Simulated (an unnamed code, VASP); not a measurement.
# CaCr: VASP beside the unnamed code, part 2 of 2

Aim: how closely do two programs agree when they are given the same cell, functional and k mesh? The cell is taken from a series of runs on this material, whose earlier steps may have relaxed, scaled, displaced or heated it; both programs get it as it stands.

VASP 6.6.1 and the unnamed code.

So far: Starting point; the unnamed code: relaxation of cell and atoms, PBEsol.

## (3) VASP: relaxation of cell and atoms, PBEsol

Level of this step: VASP Kohn-Sham DFT of a periodic cell, PBEsol, VASP PAW PBE potentials, recommended, spin-polarised from a ferromagnetic start (one magnetic atom a cell); plane waves and PAW (Cr_pv, Ca_sv) (VASP).

The same cell, functional, mesh and smearing now go to VASP, with its own data sets.

Lines of VASP's logs that name or quote its potential files are left out.

Contents of INCAR:

```
SYSTEM = CaCr
ALGO     = Normal         ! electronic algorithm
EDIFF    = 1E-7           ! SCF threshold, eV
EDIFFG   = -0.015         ! ionic threshold
ENCUT    = 600            ! plane-wave cutoff, eV
GGA      = PS             ! functional
IBRION   = 2              ! ionic algorithm
ISIF     = 3              ! what is computed and relaxed
ISMEAR   = -1             ! smearing method
ISPIN    = 2              ! spin polarisation
LASPH    = .TRUE.         ! aspherical terms in the spheres
LCHARG   = .FALSE.        ! write CHGCAR
LMAXMIX  = 4              ! l up to which the mixer works
LORBIT   = 11             ! projections on sites
LREAL    = .FALSE.        ! projectors in reciprocal space
LWAVE    = .FALSE.        ! write WAVECAR
MAGMOM   = 3 0            ! initial moments
NELM     = 150            ! most SCF steps
NSW      = 90             ! ionic steps
PREC     = Accurate       ! precision mode
SIGMA    = 0.05           ! smearing width, eV
```

Contents of POSCAR:

```
CaCr
1.0
    0.0000000000      2.7645000000      2.7645000000
    2.7645000000      0.0000000000      2.7645000000
    2.7645000000      2.7645000000      0.0000000000
Cr Ca
1 1
Direct
    0.5000000000      0.5000000000      0.5000000000
    0.0000000000      0.0000000000      0.0000000000
```

Contents of KPOINTS:

```
k-points
0
G
  8 8 8
  0 0 0
```

Potentials, in the order of the species: Cr_pv and Ca_sv (PBE family, release 64).

Command:

```console
$ mpirun -np 1 vasp_std > vasp.out
```

Numbers of over 12 decimals in the logs are rounded to 6 here.

Output:

```text
[banner, memory and clock lines left out]
POSCAR found type information on POSCAR CrCa
 POSCAR found :  2 types and       2 ions
|                                                                             |
|                                                                             |
|     You enforced a specific xc type in the INCAR file but a different       |
|     [... a line on the potential file left out ...]
|     I HOPE YOU KNOW WHAT YOU ARE DOING!                                     |
|                                                                             |

 LDA part: xc-table for (Slater+PW92), standard interpolation
 POSCAR, INCAR and KPOINTS ok, starting setup
 FFT: planning ... GRIDC
 FFT: planning ... GRID_SOFT
 FFT: planning ... GRID
 WAVECAR not read
 entering main loop
N       E                     dE             d eps       ncg     rms          rms(c)
DAV:   1     0.219845637172E+03    0.21985E+03   -0.13186E+04  1972   0.149E+03
DAV:   2    -0.359978549415E+01   -0.22345E+03   -0.22061E+03  2044   0.407E+02
DAV:   3    -0.103040657981E+02   -0.67043E+01   -0.65436E+01  2630   0.783E+01
DAV:   4    -0.106446821826E+02   -0.34062E+00   -0.33966E+00  2936   0.124E+01
DAV:   5    -0.106477407934E+02   -0.30586E-02   -0.30578E-02  2582   0.121E+00    0.125E+01
DAV:   6    -0.139990812766E+02   -0.33513E+01   -0.92922E+01  2331   0.541E+01    0.232E+01
DAV:   7    -0.915653432022E+01    0.48425E+01   -0.33014E+01  2188   0.346E+01    0.707E+00
DAV:   8    -0.941326857256E+01   -0.25673E+00   -0.55950E-01  2614   0.408E+00    0.371E+00
DAV:   9    -0.948552132057E+01   -0.72253E-01   -0.34855E-01  2395   0.306E+00    0.865E-01
DAV:  10    -0.948281076944E+01    0.27106E-02   -0.26306E-02  2858   0.117E+00    0.377E-01
DAV:  11    -0.948344774314E+01   -0.63697E-03   -0.18409E-02  2554   0.814E-01    0.182E-01
DAV:  12    -0.948312001361E+01    0.32773E-03   -0.28641E-03  2639   0.396E-01    0.569E-02
DAV:  13    -0.948312637589E+01   -0.63623E-05   -0.31516E-04  2679   0.124E-01    0.375E-02
DAV:  14    -0.948313194417E+01   -0.55683E-05   -0.17083E-05  2524   0.329E-02    0.217E-02
DAV:  15    -0.948312782539E+01    0.41188E-05   -0.20922E-05  2701   0.378E-02    0.615E-03
DAV:  16    -0.948312777695E+01    0.48446E-07   -0.26069E-06  2950   0.126E-02    0.170E-03
DAV:  17    -0.948312780253E+01   -0.25584E-07   -0.18516E-07  1551   0.371E-03
   1 F= -.94831278E+01 E0= -.94800560E+01  d E =-.948313E+01  mag=     4.0413
[...]
2 F= -.98303495E+01 E0= -.98245801E+01  d E =-.347222E+00  mag=     4.2960
[...]
3 F= -.98685904E+01 E0= -.98616371E+01  d E =-.385463E+00  mag=     4.4483
       N       E                     dE             d eps       ncg     rms          rms(c)
DAV:   1    -0.101491718192E+02   -0.28058E+00   -0.53066E+00  2059   0.260E+01    0.476E+00
DAV:   2    -0.998327184747E+01    0.16590E+00   -0.42348E+00  2459   0.144E+01    0.555E+00
DAV:   3    -0.987779774927E+01    0.10547E+00   -0.78968E-01  2396   0.575E+00    0.896E-01
DAV:   4    -0.987132915492E+01    0.64686E-02   -0.61976E-02  3017   0.149E+00    0.397E-01
DAV:   5    -0.987079590270E+01    0.53325E-03   -0.15631E-02  2923   0.882E-01    0.191E-01
DAV:   6    -0.987117984794E+01   -0.38395E-03   -0.93249E-04  2743   0.256E-01    0.123E-01
DAV:   7    -0.987156984492E+01   -0.39000E-03   -0.63732E-04  3335   0.135E-01    0.574E-02
DAV:   8    -0.987158510604E+01   -0.15261E-04   -0.21512E-04  3096   0.904E-02    0.165E-02
DAV:   9    -0.987158324645E+01    0.18596E-05   -0.89038E-06  2332   0.263E-02    0.663E-03
DAV:  10    -0.987158227365E+01    0.97281E-06   -0.77244E-07  2858   0.698E-03    0.240E-03
DAV:  11    -0.987158214969E+01    0.12396E-06   -0.27184E-07  2330   0.338E-03    0.128E-03
DAV:  12    -0.987158218870E+01   -0.39019E-07   -0.25334E-08  1029   0.130E-03
   4 F= -.98715822E+01 E0= -.98641371E+01  d E =-.388454E+00  mag=     4.5079
[... lines that VASP prints between these steps are left out, but for these:]
 ZBRENT: extrapolating
 reached required accuracy - stopping structural energy minimisation
```

OUTCAR, selected parts (step 3):

```text
 ion  position               nearest neighbor table
   1  0.500  0.500  0.500-   2 2.76   2 2.76   2 2.76   2 2.76   2 2.76   2 2.76
   2  0.000  0.000  0.000-   1 2.76   1 2.76   1 2.76   1 2.76   1 2.76   1 2.76

The overall configuration has the point symmetry O_h .

----------------------------------------------------------------------------------------

  volume of cell :      42.2552

  direct lattice vectors                    reciprocal lattice vectors
     0.000000000  2.764500000  2.764500000    -0.180864532  0.180864532  0.180864532
     2.764500000  0.000000000  2.764500000     0.180864532 -0.180864532  0.180864532
     2.764500000  2.764500000  0.000000000     0.180864532  0.180864532 -0.180864532

 Following reciprocal coordinates:
            Coordinates               Weight
  0.000000  0.000000  0.000000      1.000000
  0.125000  0.000000  0.000000      8.000000
  0.250000  0.000000  0.000000      8.000000
  0.375000  0.000000  0.000000      8.000000
  0.500000  0.000000  0.000000      4.000000
  0.125000  0.125000  0.000000      6.000000
  0.250000  0.125000  0.000000     24.000000
  0.375000  0.125000  0.000000     24.000000
  0.500000  0.125000  0.000000     24.000000
 -0.375000  0.125000  0.000000     24.000000
 -0.250000  0.125000  0.000000     24.000000
 -0.125000  0.125000  0.000000     12.000000
  0.250000  0.250000  0.000000      6.000000
  0.375000  0.250000  0.000000     24.000000
  0.500000  0.250000  0.000000     24.000000
 -0.375000  0.250000  0.000000     24.000000
[...]
1     -37.6925      1.00000
      2     -36.7918      1.00000
      3     -36.7918      1.00000
      4     -36.7901      1.00000
      5     -18.8257      1.00000
      6     -18.7999      1.00000
      7     -18.7981      1.00000
      8       0.6232      1.00000
      9       3.0282      0.63477
     10       4.3114      0.00000
     11       4.5762      0.00000
     12       4.8317      0.00000
     13       5.0555      0.00000
     14       5.3875      0.00000
     15       6.6079      0.00000
     16       6.6931      0.00000
     17       7.5211      0.00000

 k-point    15 :       0.5000    0.2500    0.0000
  band No.  band energies     occupation
      1     -37.6924      1.00000
      2     -36.7923      1.00000
      3     -36.7918      1.00000
      4     -36.7896      1.00000
      5     -18.8325      1.00000
      6     -18.8081      1.00000
      7     -18.8000      1.00000
      8       1.5934      1.00000
      9       2.6935      0.99929
     10       4.0288      0.00000
     11       4.4780      0.00000
     12       4.8410      0.00000
     13       5.3762      0.00000
     14       5.5503      0.00000
     15       6.0869      0.00000
     16       6.3539      0.00000
     17       7.5371      0.00000

 k-point    16 :      -0.3750    0.2500    0.0000
  band No.  band energies     occupation
      1     -37.6930      1.00000
      2     -36.7925      1.00000
      3     -36.7916      1.00000
      4     -36.7888      1.00000
      5     -18.8317      1.00000
      6     -18.8130      1.00000
      7     -18.7989      1.00000
      8       1.8905      1.00000
      9       2.6480      0.99971
     10       3.8502      0.00000
     11       4.3836      0.00000
     12       5.1048      0.00000
     13       5.3530      0.00000
     14       5.6525      0.00000
     15       5.6677      0.00000
     16       6.2071      0.00000
     17       7.4823      0.00000

 k-point    17 :      -0.2500    0.2500    0.0000
  band No.  band energies     occupation
      1     -37.6940      1.00000
      2     -36.7922      1.00000
      3     -36.7914      1.00000
      4     -36.7883      1.00000
      5     -18.8281      1.00000
      6     -18.8075      1.00000
      7     -18.7953      1.00000
      8       0.9288      1.00000
      9       3.1577      0.11538
     10       4.2395      0.00000
     11       4.4868      0.00000
     12       4.8917      0.00000
     13       4.9939      0.00000
     14       5.5815      0.00000
     15       5.9709      0.00000
     16       6.5239      0.00000
     17       7.4285      0.00000

 [... further k-points ...]

------------------------ aborting loop because EDIFF is reached ----------------------------------------

  FORCE on cell =-STRESS in cart. coord.  units (eV):
  Direction    XX          YY          ZZ          XY          YZ          ZX
  --------------------------------------------------------------------------------------
  augment   113.89444   113.89444   113.89444    -0.00003    -0.00003    -0.00003
  -------------------------------------------------------------------------------------
  Total        0.0108914      0.0108914      0.0108914      0.0000000     -0.0000000      0.0000000
  in kB        0.3062607      0.3062607      0.3062607      0.0000000     -0.0000000      0.0000000
  external PRESSURE =       0.3062607 kB  Pullay stress =       0.0000000 kB

 VOLUME and BASIS-vectors are now :
 -----------------------------------------------------------------------------
  energy-cutoff  :      600.00
  volume of cell :       56.98
      direct lattice vectors                 reciprocal lattice vectors
     0.000000000  3.054157671  3.054157671    -0.163711260  0.163711260  0.163711260
     3.054157671  0.000000000  3.054157671     0.163711260 -0.163711260  0.163711260
     3.054157671  3.054157671  0.000000000     0.163711260  0.163711260 -0.163711260

 POSITION                                       TOTAL-FORCE (eV/Angst)
 -----------------------------------------------------------------------------------
      3.05416      3.05416      3.05416         0.000000      0.000000      0.000000
      3.05416      0.00000      3.05416        -0.000000     -0.000000     -0.000000
 -----------------------------------------------------------------------------------
    total drift:                                0.000000     -0.000000      0.000000

  FREE ENERGIE OF THE ION-ELECTRON SYSTEM (eV)
  ---------------------------------------------------
  free  energy   TOTEN  =        -9.8715821887 eV

  energy  without entropy=       -9.8566920006  energy(sigma->0) =       -9.86413709

 reached required accuracy - stopping structural energy minimisation

 total charge
# of ion       s       p       d       tot
------------------------------------------
    1        0.349   6.058   4.156  10.562
    2        2.073   5.837   0.253   8.162
--------------------------------------------------
tot          2.422  11.894   4.408  18.725

 magnetization (x)
# of ion       s       p       d       tot
------------------------------------------
    1        0.084   0.008   3.866   3.958
    2       -0.000   0.008   0.042   0.050
--------------------------------------------------
tot          0.084   0.016   3.908   4.008

[... 7 further parts left out ...]
```

CONTCAR:

```
CaCr
   1.00000000000000
     0.0000000000000000    3.0541576708987330    3.0541576708987330
     3.0541576708987330    0.0000000000000000    3.0541576708987330
     3.0541576708987330    3.0541576708987330    0.0000000000000000
  Cr              Ca
     1     1
Direct
     0.5000000000000000    0.5000000000000000    0.5000000000000000
     0.0000000000000000    1.0000000000000000    0.0000000000000000
```

## (4) Side by side

Known differences besides the potentials themselves: the data sets hold 24 valence electrons in the unnamed code (on its PAW soft_1 files) and 22 in VASP; the cutoff is 420 eV in the unnamed code and 600 eV in VASP; the unnamed code makes its cores anew for this functional, VASP keeps those of its PBE data sets; the unnamed code adds a Pulay correction to the stress that steers its cell, VASP none; site moments are counted in spheres of each program's own size. Total energies have different zeros and are not compared.

Both answers:

| quantity | unnamed code | VASP | difference |
| --- | --- | --- | --- |
| volume (Å³) | 57.05 | 56.98 | +0.13 % |
| edge a after relaxation, in the typed setting (Å) | 4.321 | 4.319 | +0.04 % |
| total moment (μB) | 4.51 | 4.51 | +0.01 |
| moment on Cr1 (μB) | 4.09 | 3.96 | +0.13 |
| moment on Ca2 (μB) | 0.08 | 0.05 | +0.03 |

## (5) Outcome

| Quantity | Value |
| --- | --- |
| difference in volume (relaxation of cell and atoms, PBEsol) | 0.13 % |

What this shows: The difference in volume is 0.13 % (relaxation of cell and atoms, PBEsol), within the 1.2 % picked in this series as the mark of a large difference, as far as the stopping tolerances let one tell. The data sets hold unlike numbers of valence electrons (24 in the unnamed code and 22 in VASP), so part of the differences may come from the potentials. Such differences can come from data sets, numerical settings and the points named under the comparisons, not from the functional's error against experiment.

[Lines on the potential files, build, host, timing and source positions are cut from VASP's logs without a mark.]

[Logs are printed without paths, hosts, clocks, repeated set-up lines and the standing remarks that a program may print on its own settings, such as how far it seeks lower states.]

[Hosts, paths, dates, database ids (printed as entryN), source tags and the programs' standing remarks are cut or masked in the printed files.]

[VASP runs that did not converge can be left out without a line of their own.]
